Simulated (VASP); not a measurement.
Level of theory: PBE GGA, VASP's PBE PAW potentials (set 64) (plane waves; VASP 6.6.1).

Input for VASP

File KPOINTS:
```
Regular mesh
0
gamma
 14 14 2
```

INCAR:
```
# general
SYSTEM =Al, (111) planes slid
PREC   =Normal
ENCUT  =400   # plane-wave cut-off (eV)
LREAL  =Auto
LASPH  =T   # aspherical one-centre terms
SYMPREC=1E-4

# electronic loop
EDIFF  =1E-5
NELM   =100   # most electronic steps
NELMIN =4
ALGO   =Normal

# smearing
ISMEAR =1
SIGMA  =0.1   # width (eV)

# functional
GGA    =PE   # PBE

# ions
IBRION =2
NSW    =0   # most ionic steps
ISIF   =2
EDIFFG =-0.03

# output
LWAVE  =T
LCHARG =F
```

File POSCAR:
```
Al, (111) planes slid
1
    2.8637820000     0.0000000000     0.0000000000
   -1.4318910000     2.4801080000     0.0000000000
   -1.0739180000    -0.6200270000    21.0444170000
Al
9
Direct
  0.0000500000   0.0000250000   0.0001000000
  0.7222720000   0.3611360000   0.1112110000
  0.4444940000   0.7222470000   0.2223220000
  1.1667170000   1.0833580000   0.3334330000
  0.8889390000   0.4444690000   0.4445440000
  0.6111610000   0.8055810000   0.5556560000
  1.3333830000   1.1666920000   0.6667670000
  1.0556060000   0.5278030000   0.7778780000
  0.7778280000   0.8889140000   0.8889890000
```

POTCAR, in this order: Al (PBE.64 set). Program: vasp_std.

The resulting files:

### OSZICAR
```
       N       E                     dE             d eps       ncg     rms          rms(c)
DAV:   1     0.283917051848E+02    0.28392E+02   -0.79058E+03  4104   0.925E+02
DAV:   2    -0.306692389321E+02   -0.59061E+02   -0.57325E+02  5418   0.127E+02
DAV:   3    -0.333400691099E+02   -0.26708E+01   -0.25004E+01  5466   0.227E+01
DAV:   4    -0.334396206359E+02   -0.99552E-01   -0.88420E-01  5288   0.321E+00
DAV:   5    -0.334580553894E+02   -0.18435E-01   -0.97460E-02  5404   0.485E-01    0.394E+00
DAV:   6    -0.333659886210E+02    0.92067E-01   -0.38285E-01  5450   0.260E+00    0.237E+00
DAV:   7    -0.338521102258E+02   -0.48612E+00   -0.58780E+00  5242   0.952E+00    0.225E+00
DAV:   8    -0.332390382016E+02    0.61307E+00   -0.36520E+00  5278   0.750E+00    0.247E-01
DAV:   9    -0.332531442772E+02   -0.14106E-01   -0.17839E-01  5072   0.185E+00    0.357E-01
DAV:  10    -0.332532488309E+02   -0.10455E-03   -0.74000E-03  5080   0.399E-01    0.308E-01
DAV:  11    -0.332529554291E+02    0.29340E-03   -0.15735E-03  5174   0.126E-01    0.233E-01
DAV:  12    -0.332525740807E+02    0.38135E-03   -0.21990E-03  5406   0.190E-01    0.481E-02
DAV:  13    -0.332525555479E+02    0.18533E-04   -0.55068E-04  5474   0.108E-01    0.429E-02
DAV:  14    -0.332525625469E+02   -0.69991E-05   -0.80807E-05  3430   0.305E-02
   1 F= -.33252563E+02 E0= -.33252373E+02  d E =-.567686E-03
```

**OUTCAR**
```
------------------------ aborting loop because EDIFF is reached ----------------------------------------
  FORCE on cell =-STRESS in cart. coord.  units (eV):
  Direction    XX          YY          ZZ          XY          YZ          ZX
  --------------------------------------------------------------------------------------
  Total       -0.1549142     -0.3326541      3.2379532      0.1539272      0.5031641      0.8715058
  in kB       -1.6605588     -3.5657916     34.7083289      1.6499798      5.3935260      9.3418609
  external PRESSURE =       9.8273262 kB  Pullay stress =       0.0000000 kB
  volume of cell :      149.47
      direct lattice vectors                 reciprocal lattice vectors
     2.863782000  0.000000000  0.000000000     0.349188590  0.201604124  0.023759267
    -1.431891000  2.480108000  0.000000000     0.000000000  0.403208247  0.011879635
    -1.073918000 -0.620027000 21.044417000     0.000000000  0.000000000  0.047518541
 POSITION                                       TOTAL-FORCE (eV/Angst)
 -----------------------------------------------------------------------------------
      0.00000      0.00000      0.00210         0.378284      0.218402      1.766171
      1.43189      0.82670      2.34037        -0.010060     -0.005808      0.001780
     -0.00000      1.65340      4.67864        -0.010118     -0.005842      0.002214
      0.00000     -0.00000      7.01690         0.000121      0.000070      0.012647
      1.43189      0.82670      9.35517         0.000000      0.000000      0.000000
     -0.00000      1.65341     11.69346        -0.000121     -0.000070     -0.012647
     -0.00000      0.00000     14.03172         0.010118      0.005842     -0.002214
     -1.43189      0.82670     16.36999         0.010060      0.005808     -0.001780
      0.00000      1.65341     18.70826        -0.378284     -0.218402     -1.766171
 -----------------------------------------------------------------------------------
    total drift:                               -0.000049     -0.000029     -0.000159
  FREE ENERGIE OF THE ION-ELECTRON SYSTEM (eV)
  ---------------------------------------------------
  free  energy   TOTEN  =       -33.2525625469 eV

  energy  without entropy=      -33.2519948608  energy(sigma->0) =      -33.25237332
```
(Selected blocks of OUTCAR.)

### OUTCAR
```
 val. band max:        7.9389963368   @ k =   0.2857   0.2143   0.5000

 cond. band min:       7.9415364598   @ k =   0.2143   0.5000  -0.0000


 Fermi energy:         7.9409637396

 k-point     1 :       0.0000    0.0000    0.0000
  band No.  band energies     occupation
      1      -3.1621      2.00000
      2      -2.8431      2.00000
      3      -2.8121      2.00000
      4      -1.8410      2.00000
      5      -1.8198      2.00000
      6      -0.1872      2.00000
      7      -0.1826      2.00000
      8       2.0798      2.00000
      9       2.0922      2.00000
     10       4.9504      2.00000
     11       4.9843      2.00000
     12       8.3670     -0.00000
     13       8.4343     -0.00000
     14      12.2742      0.00000
     15      12.4053      0.00000
     16      16.4709      0.00000
     17      16.7827      0.00000
     18      18.6014      0.00000

 k-point     2 :       0.0714   -0.0000    0.0000
  band No.  band energies     occupation
      1      -3.0390      2.00000
      2      -2.7331      2.00000
      3      -2.6764      2.00000
      4      -1.7567      2.00000
      5      -1.6601      2.00000
      6      -0.1342      2.00000
      7       0.0055      2.00000
      8       2.1128      2.00000
      9       2.2956      2.00000
     10       4.9702      2.00000
     11       5.1955      2.00000
     12       8.3753     -0.00000
     13       8.6435     -0.00000
     14      12.2672      0.00000
     15      12.5887      0.00000
     16      16.1414      0.00000
     17      16.4839      0.00000
     18      16.6125      0.00000

 k-point     3 :       0.1429    0.0000    0.0000
  band No.  band energies     occupation
      1      -2.6702      2.00000
      2      -2.3866      2.00000
      3      -2.2871      2.00000
      4      -1.4377      2.00000
      5      -1.2485      2.00000
      6       0.1573      2.00000
      7       0.4358      2.00000
      8       2.3760      2.00000
      9       2.7400      2.00000
...
```

The cell is a supercell, built from Al (fcc). VASP warned that the highest band is occupied, so more bands are needed.
